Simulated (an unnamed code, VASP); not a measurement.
**TaS2 (1T-TaS2, 1 layer) in two plane-wave programs**

Aim: how closely do two programs agree when they are given the same cell, functional and k mesh? Of the first pair: The structure shown is the start of the unnamed-code relaxation below; VASP solves that cell, so the two are compared at the walk's first step.

Main program and level: unnamed code; plane waves, with VASP 6.6.1 beside it; PBE.

### Step 1. Set-up

The cell holds 3 atoms: 2 S and 1 Ta. Its edges and angles: a = 3.340 Å, b = 3.340 Å, c = 20.488 Å, α = 90.0°, β = 90.0°, γ = 120.0°. Vacuum lies along c.

### Step 2. The unnamed code: relaxation, PBE

The unnamed code runs on its default PAW (the set named soft_2) files.

The two programs are compared at the cell with which this relaxation starts, whose forces are those of its first step.

File input.yaml:

```yaml
crystal:
  lattice:
    - [3.34, 0.0, 0.0]
    - [-1.67, 2.8925248486, 0.0]
    - [0.0, 0.0, 20.4879602444]
  atoms:
    - { symbol: S, position: [0.6666666667, 0.3333333333, 0.4148778062] }
    - { symbol: Ta, position: [0.0, 0.0, 0.5] }
    - { symbol: S, position: [0.3333333333, 0.6666666667, 0.5851221938] }
kpoints:
  mp_grid: { grid: [12, 12, 1] }
hamiltonian:
  xc: pbe
scf:
  occupations: { method: fermi_dirac, width: 0.05 }
  convergence: { dr2_threshold: 1.0e-08 }
efield:
  axis: 3
  dipole_correction: true
  ramp_position: 0.97
  ramp_width: 0.04
relax:
  f_tol: 0.01
  cell: { fix: [c, alpha, beta] }
output:
  write_potential: true
  write_density: true
  volumetric_format: npy
```

The run is started by

```
> dft run input.yaml --threads 4 --pin off --max-ram 8192MiB --backend cpu --events-out ev --progress --plain --runs-dir out
```

Numbers of over 12 decimals in the logs are rounded to 6 here.

Output:

```text
Warning: relax.cell: scf.convergence.dr2_threshold = 1e-8 eV is looser than the 3e-10 eV advised for a relaxation that steers and ends on the stress (1e-10 eV for each atom of the cell: 3). What an SCF threshold leaves in a stress goes as its square root, and in the free energy as the threshold itself, and one threshold admits the most on a small cell: [figures from the program's tests cut] Set scf.convergence.dr2_threshold to 3e-10 eV or tighter. The threshold is an SCF's pass mark: one that does not reach it within its budget of iterations ends unconverged, or closes short of it on a stop that the run arms, and scf.convergence.dr2_threshold's page says what that costs each kind of run
Engine: dft, aarch64-unknown-linux-gnu
Pseudopotentials: kind: paw
Pseudopotential: S, paw, valence charge 6, recommended cutoff 420 eV (normal), S.paw
Pseudopotential: Ta, paw, valence charge 13, recommended cutoff 420 eV (normal), Ta.paw
Functional definition: PBE
  parameter kappa = 0.804
  parameter beta = 0.066725
  exchange = pbe_x(kappa = kappa, mu = beta*pi^2/3)
  correlation = pbe_c(beta = beta)
Crystal: 3 atoms, lattice volume = 197.935 Å³
Basis set: ecut = 420 eV, 3885 PW (Γ), exchange–correlation on 48×48×288 points (8 copies of the dense FFT grid, shifted against one another)
Bands: 17, of which v1, the nominal top of the filled ones, is band 13 counted from 1 (12 counted from 0)
Symmetry: 6 space group operations
k-points: 19 of 144 (time reversal used)
Non-local potential: S, projectors of the file, l = 0: 2, l = 1: 2, l = 2: 2
Non-local potential: Ta, projectors of the file, l = 0: 3, l = 1: 2, l = 2: 2, l = 3: 1
PAW form: soft (Blöchl's): semilocal exchange-correlation on the pseudo side does not see the compensation charge
PAW one-centre angular grid: S, 110 points (default); XC on 64 Gauss nodes
PAW one-centre angular grid: Ta, 590 points (default); XC on 64 Gauss nodes
Initial density: superposition of atomic densities (neutral atoms: chi_scale 0, normalization atom), corrected by the library's trained network
Initial wavefunctions: pseudopotential atomic-orbital guess
Functional: x = pbe(κ = 0.804, μ = 0.219515), c = pbe(β = 0.066725)
SCF iter   1: F=—  HF=-11738.960322 eV  |F-HF|=—  |Δ(HF+E_count)|=         —  Δρ=1.85e-3  dr2=1.51e-2  ethr=1.77e-3  p=0.000 e·Å  D=1.43e-4 V/Å  ΔV_dip=-0.00 eV  dr2_dipole=8.61e-8  V_vac-E_F(+/−)=5.46/5.47 eV  ⟨swp⟩=9.3  Hψ=2120  notcnv=0
efield: sawtooth ramp at fractional position 0.9700 (set: `efield.ramp_position`, or a place that a band, a saddle search or an elastic batch's reference lends), width 0.0400; the density the first Hamiltonian is built on has a dipole p = 0.000 e·Å; the dipole correction subtracts the counter field D = 1.43e-4 V/Å, which shifts the + side's vacuum level by -0.00 eV against the − side's; the planar-averaged density in the ramp window peaks in size at 2.6e-5 e/Å³
preconditioner: auto → LDOS  [metal: Δε(μ)=0.107 eV  Ē_g=7.992 eV  σ=0.050 eV  W_gap=0.45  n_scr=12 (ndim 8)  ℏωp=10.9 eV  f_vac=0.654  D(μ)=2.18/eV (n_scr^D=8)  β→1.0]
SCF iter   2: F=—  HF=-11738.963044 eV  |F-HF|=—  |Δ(HF+E_count)|=   2.72e-3  Δρ=1.12e-3  dr2=5.13e-3  ethr=6.04e-5  p=0.000 e·Å  D=4.53e-7 V/Å  ΔV_dip=-0.00 eV  dr2_dipole=1.66e-8  V_vac-E_F(+/−)=5.36/5.36 eV  ⟨swp⟩=2.6  Hψ=772  notcnv=0
SCF iter   3: F=—  HF=-11738.962584 eV  |F-HF|=—  |Δ(HF+E_count)|=   4.59e-4  Δρ=1.87e-4  dr2=7.22e-5  ethr=2.05e-5  p=0.000 e·Å  D=1.16e-5 V/Å  ΔV_dip=-0.00 eV  dr2_dipole=3.85e-9  V_vac-E_F(+/−)=5.35/5.35 eV  ⟨swp⟩=2.3  Hψ=473  notcnv=0
SCF iter   4: F=—  HF=-11738.962606 eV  |F-HF|=—  |Δ(HF+E_count)|=   2.13e-5  Δρ=3.76e-5  dr2=3.12e-6  ethr=2.89e-7  p=0.000 e·Å  D=1.34e-6 V/Å  ΔV_dip=-0.00 eV  dr2_dipole=1.51e-11  V_vac-E_F(+/−)=5.33/5.33 eV  ⟨swp⟩=2.1  Hψ=501  notcnv=0
SCF iter   5: F=—  HF=-11738.962590 eV  |F-HF|=—  |Δ(HF+E_count)|=   1.56e-5  Δρ=1.21e-5  dr2=3.55e-7  ethr=1.25e-8  p=0.000 e·Å  D=1.98e-6 V/Å  ΔV_dip=-0.00 eV  dr2_dipole=6.35e-12  V_vac-E_F(+/−)=5.33/5.33 eV  ⟨swp⟩=2.1  Hψ=526  notcnv=0
SCF iter   6: F=—  HF=-11738.962590 eV  |F-HF|=—  |Δ(HF+E_count)|=   1.27e-7  Δρ=4.09e-6  dr2=4.84e-8  ethr=1.42e-9  p=0.000 e·Å  D=1.22e-6 V/Å  ΔV_dip=-0.00 eV  dr2_dipole=5.56e-14  V_vac-E_F(+/−)=5.33/5.33 eV  ⟨swp⟩=2.1  Hψ=497  notcnv=0
SCF iter   7: F=-11738.962590 eV  HF=-11738.962590 eV  |F-HF|=8.42e-9  |Δ(HF+E_count)|=   1.20e-8  Δρ=1.18e-6  dr2=8.15e-9  ethr=4.00e-11  p=0.000 e·Å  D=1.28e-6 V/Å  ΔV_dip=-0.00 eV  dr2_dipole=1.65e-13  V_vac-E_F(+/−)=5.33/5.33 eV  ⟨swp⟩=10.1  Hψ=2214  notcnv=0
SCF 1 converged in 7 iterations: F = -11738.962590 eV  dr2 = 8.15e-9
[...]
SCF iter   2: F=—  HF=-11739.499812 eV  |F-HF|=—  |Δ(HF+E_count)|=   4.61e-5  Δρ=1.17e-4  dr2=6.75e-5  ethr=1.19e-6  p=0.000 e·Å  D=2.85e-6 V/Å  ΔV_dip=-0.00 eV  dr2_dipole=7.27e-12  V_vac-E_F(+/−)=5.04/5.04 eV  ⟨swp⟩=2.0  Hψ=444  notcnv=0
SCF iter   3: F=—  HF=-11739.499772 eV  |F-HF|=—  |Δ(HF+E_count)|=   3.99e-5  Δρ=2.70e-5  dr2=2.98e-6  ethr=2.70e-7  p=0.000 e·Å  D=1.66e-6 V/Å  ΔV_dip=-0.00 eV  dr2_dipole=4.42e-12  V_vac-E_F(+/−)=5.04/5.04 eV  ⟨swp⟩=2.0  Hψ=456  notcnv=0
SCF iter   4: F=—  HF=-11739.499758 eV  |F-HF|=—  |Δ(HF+E_count)|=   1.44e-5  Δρ=8.51e-6  dr2=2.36e-7  ethr=1.19e-8  p=0.000 e·Å  D=1.30e-6 V/Å  ΔV_dip=-0.00 eV  dr2_dipole=9.67e-13  V_vac-E_F(+/−)=5.04/5.04 eV  ⟨swp⟩=2.1  Hψ=476  notcnv=0
SCF iter   5: F=-11739.499758 eV  HF=-11739.499758 eV  |F-HF|=3.03e-8  |Δ(HF+E_count)|=   1.86e-7  Δρ=1.81e-6  dr2=4.97e-9  ethr=4.00e-11  p=0.000 e·Å  D=1.11e-6 V/Å  ΔV_dip=-0.00 eV  dr2_dipole=3.89e-18  V_vac-E_F(+/−)=5.04/5.04 eV  ⟨swp⟩=8.8  Hψ=2471  notcnv=0
SCF 4 converged in 5 iterations: F = -11739.499758 eV  dr2 = 4.97e-9
relax step   4: F+E_penalty+E_count = -11739.49975808 eV  Δ(F+E_penalty+E_count) = -3.658e-4 eV  max|allowed force component| = 4.134e-3 eV/Å  Δτ_max = 0.0016 Å  P = +0.001 GPa  Ω = 202.843 Å³  energy of the carried Pulay correction = -1.974e-4 eV  fix = [c, alpha, beta]  reactions: c +0.008 GPa  (5 SCF iters, accepted)
Initial wavefunctions: pseudopotential atomic-orbital guess (no wavefunctions were taken with the density)
iter 1 solved again at ethr=4.39e-7 eV; its pass at ethr=3.10e-3 eV (dr2=1.10e-4 eV) is discarded
SCF iter   1: F=—  HF=-11739.499138 eV  |F-HF|=—  |Δ(HF+E_count)|=         —  Δρ=8.28e-5  dr2=3.53e-7  ethr=4.39e-7  p=0.000 e·Å  D=1.11e-6 V/Å  ΔV_dip=-0.00 eV  dr2_dipole=4.82e-14  V_vac-E_F(+/−)=5.04/5.04 eV  ⟨swp⟩=4.1  Hψ=3213  notcnv=0
efield: sawtooth ramp at fractional position 0.9700 (set: `efield.ramp_position`, or a place that a band, a saddle search or an elastic batch's reference lends), width 0.0400; the density the first Hamiltonian is built on has a dipole p = 0.000 e·Å; the dipole correction subtracts the counter field D = 1.11e-6 V/Å, which shifts the + side's vacuum level by -0.00 eV against the − side's; the planar-averaged density in the ramp window peaks in size at 2.6e-6 e/Å³
preconditioner: auto → LDOS  [metal: Δε(μ)=0.066 eV  Ē_g=8.614 eV  σ=0.050 eV  W_gap=0.29  n_scr=12 (ndim 8)  ℏωp=10.7 eV  f_vac=0.675  D(μ)=1.70/eV (n_scr^D=8)  β→1.0]
SCF iter   2: F=—  HF=-11739.500011 eV  |F-HF|=—  |Δ(HF+E_count)|=   8.74e-4  Δρ=2.22e-6  dr2=1.28e-8  ethr=1.41e-9  p=0.000 e·Å  D=9.60e-7 V/Å  ΔV_dip=-0.00 eV  dr2_dipole=1.07e-14  V_vac-E_F(+/−)=5.04/5.04 eV  ⟨swp⟩=3.5  Hψ=748  notcnv=0
SCF iter   3: F=-11739.500011 eV  HF=-11739.500011 eV  |F-HF|=2.32e-8  |Δ(HF+E_count)|=   2.02e-8  Δρ=1.44e-6  dr2=6.72e-9  ethr=4.00e-11  p=0.000 e·Å  D=1.07e-6 V/Å  ΔV_dip=-0.00 eV  dr2_dipole=1.46e-14  V_vac-E_F(+/−)=5.04/5.04 eV  ⟨swp⟩=13.8  Hψ=2704  notcnv=0
SCF 5 converged in 3 iterations: F = -11739.500011 eV  dr2 = 6.72e-9
relax step   5: F+E_penalty+E_count = -11739.50001126 eV  Δ(F+E_penalty+E_count) = -2.532e-4 eV  max|allowed force component| = 4.043e-3 eV/Å  Δτ_max = 0.0000 Å  P = +0.003 GPa  Ω = 202.843 Å³  fix = [c, alpha, beta]  reactions: c +0.010 GPa  stress off target by 3.73e-4 GPa on what of the cell is left free  SCF on the basis re-selected at this cell (its energy is not comparable with the rows above)  (3 SCF iters)
basis re-selected at this cell: Δ(F+E_penalty+E_count) = -2.532e-4 eV, ΔP = +0.002 GPa vs the last step (what re-selecting the basis moved, of the pressure what is left beyond the Pulay correction that the steps carried, after the strain that the cell walked since its last selection, with what the two solves' SCF thresholds leave and, on support functions, any second-order correction that the steps lacked; it is no m [...]
WARN: The output density's exchange-correlation potential varies sharply where the density is thin. Do not read a vacuum level from v_tot or v_xc, or from such a field of the output density. On a cell that repeats whose density bears no net charge and no dipole along the vacuum's axis use v_es (v_loc + v_h of the components); under efield.dipole_correction with no amplitude use v_es + v_field, which holds any externa [...]
SCF converged after 3 iterations
Free energy (F): -11739.500011 eV
Harris-Foulkes:  -11739.500011 eV  (|F-HF|=2.32e-8)
Internal energy: -11739.486292 eV  (E = F + TS)
E sigma→0 (E₀):  -11739.493152 eV
Entropy (-TS):   -0.013719 eV (-4.573 meV/atom)
Fermi energy:    -0.601797 eV
Dipole field:    D = 0.000001 V/Å  (p = 0.000001 e·Å, saw-weighted, corrected)
Work function:   Φ+ = 5.0401 eV   Φ− = 5.0402 eV
Levels:          The Fermi level and band energies are counted from a zero that moves with the ramp; work functions are not
--- Per-component energies (eV) ---
  E_band       = -466.640664
  E_kinetic    = 578.687266
  E_local      = -13433.514320  (includes V_loc(G=0)·N_el)
  E_nonlocal   = 70.899152
  E_hartree    = 6409.416644
  E_xc         = -412.628380
  E_vxc        = -378.802522  (∫ρ·V_xc dr)
  E_paw        = -9597.037835  (= ΣΔE_a)
  E_vpaw       = -122.739578  (= ΣTr[D̂ρ^β])
  E_aug_tail   = 0.000146  (compensation charges beyond the density's cutoff)
  E_efield     = 0.000000  (sawtooth field / dipole correction)
  E_vefield    = -0.000006  (∫n·V_field dr)
  E_ewald      = 4644.691036
  E_smearing   = -0.013719  (= −TS)
  E_closure    = 0.000000  (closes the sum)
  Σ components = -11739.500011   (vs F -11739.500011, Δ=0.00e0)
--- Forces (eV/Å), atoms counted from 1 ---
  atom   1  S     -0.00000000     0.00000000    -0.00404305
  atom   2  Ta     0.00000000     0.00000000    -0.00000032
  atom   3  S      0.00000000     0.00000000     0.00404320
  max |Σ_I F_I| component: 1.64e-7 eV/Å
--- Stress (GPa, compression-positive) ---
        0.000373       0.000000      -0.000000
        0.000000       0.000373      -0.000000
       -0.000000      -0.000000       0.009680
  P = ⅓ Tr σ = 0.0035 GPa (0.035 kbar)
--- Band table (eV; the first three rows and the last of 19) ---
  k-point 0: bands = [... 9 lower, -3.2377, -1.4307, -1.4307, -0.5325, -0.5325, -0.2067, 3.3152, 3.3152]
  k-point 1: bands = [... 9 lower, -2.9757, -2.2105, -1.8215, -0.4846, -0.1139, 0.0831, 2.9746, 3.2821]
  k-point 2: bands = [... 9 lower, -3.5012, -2.6781, -2.3393, -0.7362, 0.4809, 0.5600, 2.6234, 3.2737]
  k-point 18: bands = [... 9 lower, -4.2249, -4.2249, -4.0572, 0.6995, 0.9884, 0.9884, 3.6863, 3.6863]
--- Relaxed structure (4 steps of the walk, 4 accepted, 1 SCFs on fresh bases) ---
  F+E_penalty+E_count = -11739.50001126 eV   max|allowed force component| = 4.043e-3 eV/Å   (the final SCF, on the basis selected at the relaxed cell)
  cell:  # Å, volume = 202.8426 Å³
    - [3.381153, 0.0, 0]
    - [-1.690577, 2.928165, 0]
    - [0, 0, 20.4879602444]
  atoms:
    - { symbol: S, position: [0.666667, 0.333333, 0.425300] }
    - { symbol: Ta, position: [0, 0, 0.500000] }
    - { symbol: S, position: [0.333333, 0.666667, 0.574700] }
```

The job ended after 6.2 s (4 threads of Arm Neoverse V2, shared host; peak memory 0.46 GiB).

Reading the cycles: dr2 is the Hartree energy of the density residual (eV), the measure of convergence; HF is the Harris–Foulkes estimate of the energy, which meets the free energy F at convergence.

### Step 3. VASP: single point, PBE, start cell, pair 1

The same cell, functional, mesh and smearing now go to VASP, with its own data sets.

Lines of VASP's logs that name or quote its potential files are left out.

File INCAR:

```
SYSTEM = TaS2
PREC = Accurate
ENCUT = 400
EDIFF = 1E-06
NELM = 120
ISMEAR = -1
SIGMA = 0.05
LREAL = .FALSE.
ALGO = Normal
GGA = PE
NBANDS = 17
LASPH = .TRUE.
LORBIT = 11
LWAVE = .FALSE.
LCHARG = .FALSE.
ISIF = 2
LDIPOL = .TRUE.
IDIPOL = 3
DIPOL = 0.5 0.5 0.5
LVHAR = .TRUE.
GGA_COMPAT = .FALSE.
NELMDL = -8
```

File POSCAR:

```
TaS2
1.0
    3.3400000000      0.0000000000      0.0000000000
   -1.6700000000      2.8925250000      0.0000000000
    0.0000000000      0.0000000000     20.4879600000
S Ta
2 1
Direct
    0.6666666667      0.3333333333      0.4148778112
    0.3333333333      0.6666666667      0.5851221888
    0.0000000000      0.0000000000      0.5000000000
```

File KPOINTS:

```
Automatic mesh
0
Gamma
12 12 1
0 0 0
```

PAW data sets: S and Ta_pv (PBE family, release 64).

The run is started by

```
> mpirun -np 1 vasp_std
```

Output:

```text
[banner, memory and clock lines left out]
running    1 mpi-ranks, on    1 nodes
 distrk:  each k-point on    1 cores,    1 groups
 distr:  one band on    1 cores,    1 groups

 POSCAR found type information on POSCAR S Ta
 POSCAR found :  2 types and       3 ions
 LDA part: xc-table for (Slater+PW92), standard interpolation
 POSCAR, INCAR and KPOINTS ok, starting setup
 FFT: planning ... GRIDC
 FFT: planning ... GRID_SOFT
 FFT: planning ... GRID
 WAVECAR not read
 entering main loop
       N       E                     dE             d eps       ncg     rms          rms(c)
DAV:   1     0.109194932959E+03    0.10919E+03   -0.95512E+03   806   0.831E+02
DAV:   2    -0.134125677529E+02   -0.12261E+03   -0.12105E+03   870   0.191E+02
DAV:   3    -0.243489297824E+02   -0.10936E+02   -0.10871E+02   920   0.560E+01
DAV:   4    -0.245258454737E+02   -0.17692E+00   -0.17652E+00   924   0.825E+00
DAV:   5    -0.245311680898E+02   -0.53226E-02   -0.53191E-02   928   0.134E+00
DAV:   6    -0.245314007497E+02   -0.23266E-03   -0.23259E-03   915   0.274E-01
DAV:   7    -0.245314122470E+02   -0.11497E-04   -0.11497E-04   962   0.586E-02
DAV:   8    -0.245314128432E+02   -0.59614E-06   -0.59605E-06   835   0.129E-02    0.152E+01
DAV:   9    -0.229056694872E+02    0.16257E+01   -0.10985E+01   744   0.177E+01    0.856E+00
DAV:  10    -0.227511600231E+02    0.15451E+00   -0.32022E+00   785   0.822E+00    0.376E+00
DAV:  11    -0.226271694504E+02    0.12399E+00   -0.75120E-01   801   0.483E+00    0.818E-01
DAV:  12    -0.226253354780E+02    0.18340E-02   -0.25517E-02   753   0.104E+00    0.414E-01
DAV:  13    -0.226233352516E+02    0.20002E-02   -0.75370E-03   920   0.562E-01    0.911E-02
DAV:  14    -0.226231244201E+02    0.21083E-03   -0.99559E-04   909   0.198E-01    0.781E-02
[...]
DAV:  19    -0.226232825881E+02   -0.66055E-04   -0.14915E-05   849   0.189E-02    0.490E-03
DAV:  20    -0.226233158738E+02   -0.33286E-04   -0.31089E-06   795   0.101E-02    0.505E-03
DAV:  21    -0.226233274740E+02   -0.11600E-04   -0.32615E-06   740   0.640E-03    0.430E-03
DAV:  22    -0.226233351990E+02   -0.77250E-05   -0.53336E-07   634   0.374E-03    0.182E-03
DAV:  23    -0.226233433863E+02   -0.81872E-05   -0.49187E-07   681   0.208E-03    0.373E-03
DAV:  24    -0.226233465173E+02   -0.31310E-05   -0.12448E-07   685   0.149E-03    0.129E-03
DAV:  25    -0.226233483731E+02   -0.18558E-05   -0.74852E-08   580   0.112E-03    0.756E-04
DAV:  26    -0.226233493488E+02   -0.97575E-06   -0.50811E-08   620   0.844E-04
   1 F= -.22623349E+02 E0= -.22614553E+02  d E =-.175928E-01
```

[end of part 1 of 2]

[Lines on the potential files, build, host, timing and source positions are cut from VASP's logs without a mark.]

[Logs are printed without paths, hosts, clocks, repeated set-up lines and the standing remarks that a program may print on its own settings, such as how far it seeks lower states.]

[Hosts, paths, dates, database ids (printed as entryN), source tags and the programs' standing remarks are cut or masked in the printed files.]

[VASP runs that did not converge can be left out without a line of their own.]
